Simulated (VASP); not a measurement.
All values below come from PBE GGA, VASP's PBE PAW potentials (set 64) (plane waves; VASP).

A VASP calculation is set up with these files.

POSCAR:
```
SiSe2
4.7426150
 -0.7067029476   1.0000000000   0.6213829290
  0.7067029476  -1.0000000000   0.6213829290
  0.7067029476   1.0000000000  -0.6213829290
Si Se
2 4
Cart
 -0.0086231894   0.0018200000   0.9288158615
 -0.0001540612   0.0063420000   0.3057589268
  0.2785307126  -0.2410810000   0.6339516415
  0.4429091116   1.2511520000   0.0093629980
  0.2586271308   0.2494550000  -0.0097389346
  0.4421183110   0.7323130000   0.6173806016
```

### KPOINTS
```
Automatic mesh
0
Gamma
3 3 3
0 0 0
```

INCAR:
```
SYSTEM = SiSe2
PREC = Accurate; ENCUT = 300; LREAL = F
LASPH = T
EDIFF = 1E-6; NELM = 100; ALGO = Normal
LMAXMIX = 4
ISMEAR = 0; SIGMA = 0.01
GGA = PE
ISIF = 2
LWAVE = F; LCHARG = F
```

POTCAR, in this order: Si Se (PBE.64 set). Program: vasp_std.

The resulting files:

**OSZICAR**
```
       N       E                     dE             d eps       ncg     rms          rms(c)
DAV:   1     0.133957517523E+03    0.13396E+03   -0.92253E+03   560   0.836E+02
DAV:   2    -0.170717636442E+02   -0.15103E+03   -0.14643E+03   804   0.178E+02
DAV:   3    -0.276872426021E+02   -0.10615E+02   -0.10543E+02   668   0.545E+01
DAV:   4    -0.278920041625E+02   -0.20476E+00   -0.20420E+00   720   0.835E+00
DAV:   5    -0.278968485880E+02   -0.48444E-02   -0.48429E-02   676   0.126E+00    0.998E+00
DAV:   6    -0.274916151177E+02    0.40523E+00   -0.51588E-01   672   0.340E+00    0.579E+00
DAV:   7    -0.273944664491E+02    0.97149E-01   -0.51410E-01   644   0.344E+00    0.937E-01
DAV:   8    -0.273958265793E+02   -0.13601E-02   -0.40384E-02   660   0.112E+00    0.381E-01
DAV:   9    -0.273964123990E+02   -0.58582E-03   -0.19341E-03   680   0.270E-01    0.152E-01
DAV:  10    -0.273965221424E+02   -0.10974E-03   -0.26570E-04   664   0.914E-02    0.594E-02
DAV:  11    -0.273965961160E+02   -0.73974E-04   -0.87528E-05   664   0.597E-02    0.186E-02
DAV:  12    -0.273966002481E+02   -0.41321E-05   -0.56898E-06   664   0.143E-02    0.916E-03
DAV:  13    -0.273966022529E+02   -0.20048E-05   -0.28719E-06   548   0.103E-02    0.374E-03
DAV:  14    -0.273966023792E+02   -0.12636E-06   -0.16140E-07   400   0.269E-03
   1 F= -.27396602E+02 E0= -.27396602E+02  d E =-.160837E-30
```

File OUTCAR:
```
------------------------ aborting loop because EDIFF is reached ----------------------------------------
  FORCE on cell =-STRESS in cart. coord.  units (eV):
  Direction    XX          YY          ZZ          XY          YZ          ZX
  --------------------------------------------------------------------------------------
  Total        2.1617785      2.1601661      2.4880129     -0.2917472     -0.2245817      0.0577454
  in kB       18.4846808     18.4708937     21.2742077     -2.4946376     -1.9203265      0.4937626
  external PRESSURE =      19.4099274 kB  Pullay stress =       0.0000000 kB
  volume of cell :      187.37
      direct lattice vectors                 reciprocal lattice vectors
    -3.351620000  4.742615000  2.946980000     0.000000000  0.105427069  0.169665217
     3.351620000 -4.742615000  2.946980000     0.149181590  0.000000000  0.169665217
     3.351620000  4.742615000 -2.946980000     0.149181590  0.105427069  0.000000000
  FREE ENERGIE OF THE ION-ELECTRON SYSTEM (eV)
  ---------------------------------------------------
  free  energy   TOTEN  =       -27.3966023792 eV

  energy  without entropy=      -27.3966023792  energy(sigma->0) =      -27.39660238
```
(Selected blocks of OUTCAR.)

The structure comes from a computed database's SiSe2 entry; how it stands against other phases isn't given here. The cell was not relaxed at this level, atoms are displaced from their ideal sites. The k-mesh is coarse (spacing up to 0.47 per Å, 2π included), so the numbers may not be converged in it.
